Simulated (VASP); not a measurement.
Level of theory: exact exchange on PBE orbitals, VASP's PBE PAW potentials (set 64) (plane waves; VASP 6.6.1).

The input files of a VASP run:

File POSCAR:
```
BP
1.0
  0.0000000000   2.2077770000   2.2077770000
  2.2077770000   0.0000000000   2.2077770000
  2.2077770000   2.2077770000   0.0000000000
B P
1 1
Direct
  0.0000000000   0.0000000000   0.0000000000
  0.2500000000   0.2500000000   0.2500000000
```

### INCAR
```
SYSTEM=BP
PREC=Normal; ENCUT=500; LREAL=F
LASPH=T; ISYM=3
EDIFF=1E-8; NELM=1; ALGO=Eigenval
ISMEAR=0; SIGMA=0.01
GGA=PE; AGGAC=0.0; ALDAC=0.0
LHFCALC=T; AEXX=1.0; PRECFOCK=Normal
LWAVE=F; LCHARG=F
```

KPOINTS:
```
Automatic
0
G
  4 4 4
```

POTCAR, in this order: B_GW P_GW (PBE.64 set). Program: vasp_std. Read from the step before: WAVECAR.

Output

File OUTCAR:
```
 ion  position               nearest neighbor table
   1  0.000  0.000  0.000-   2 1.91   2 1.91   2 1.91   2 1.91
   2  0.250  0.250  0.250-   1 1.91   1 1.91   1 1.91   1 1.91
  LATTYP: Found a face centered cubic cell.
 ALAT       =     4.4155540000
 Subroutine PRICEL returns:
 Original cell was already a primitive cell.
 Subroutine GETGRP returns: Found 24 space group operations
The static configuration has the point symmetry T_d .
The dynamic configuration has the point symmetry T_d .
 Subroutine INISYM returns: Found 24 space group operations
 Subroutine IBZKPT returns following result:
 Found      8 irreducible k-points:

 Following reciprocal coordinates:
            Coordinates               Weight
  0.000000  0.000000  0.000000      1.000000
  0.250000  0.000000  0.000000      8.000000
  0.500000  0.000000  0.000000      4.000000
  0.250000  0.250000  0.000000      6.000000
  0.500000  0.250000  0.000000     24.000000
 -0.250000  0.250000  0.000000     12.000000
  0.500000  0.500000  0.000000      3.000000
 -0.250000  0.500000  0.250000      6.000000
 Subroutine IBZKPT_HF returns following result:
...
```

**OSZICAR**
```
       N       E                     dE             d eps       ncg     rms          rms(c)
EIG:   1    -0.208149173674E+02   -0.20815E+02    0.00000E+00     0   0.000E+00
   1 F= -.20814917E+02 E0= -.20814917E+02  d E =-.213784E-81
```

File OUTCAR:
```
------------------------ aborting loop because EDIFF is reached ----------------------------------------
  volume of cell :       21.52
      direct lattice vectors                 reciprocal lattice vectors
     0.000000000  2.207777000  2.207777000    -0.226472148  0.226472148  0.226472148
     2.207777000  0.000000000  2.207777000     0.226472148 -0.226472148  0.226472148
     2.207777000  2.207777000  0.000000000     0.226472148  0.226472148 -0.226472148
  FREE ENERGIE OF THE ION-ELECTRON SYSTEM (eV)
  ---------------------------------------------------
  free  energy   TOTEN  =       -20.8149173674 eV

  energy  without entropy=      -20.8149173674  energy(sigma->0) =      -20.81491737

  exchange ACFDT corr.  =         0.00000000  see jH, gK, PRB 81, 115126
```
(Selected blocks of OUTCAR.)

This step gives the exact-exchange total energy only, with no correlation energy.

The compound is BP in the zinc blende structure. This cell is one point of a volume scan, at 0.92 of the reference volume. The k-mesh is coarse (spacing up to 0.62 per Å, 2π included), so the numbers may not be converged in it.
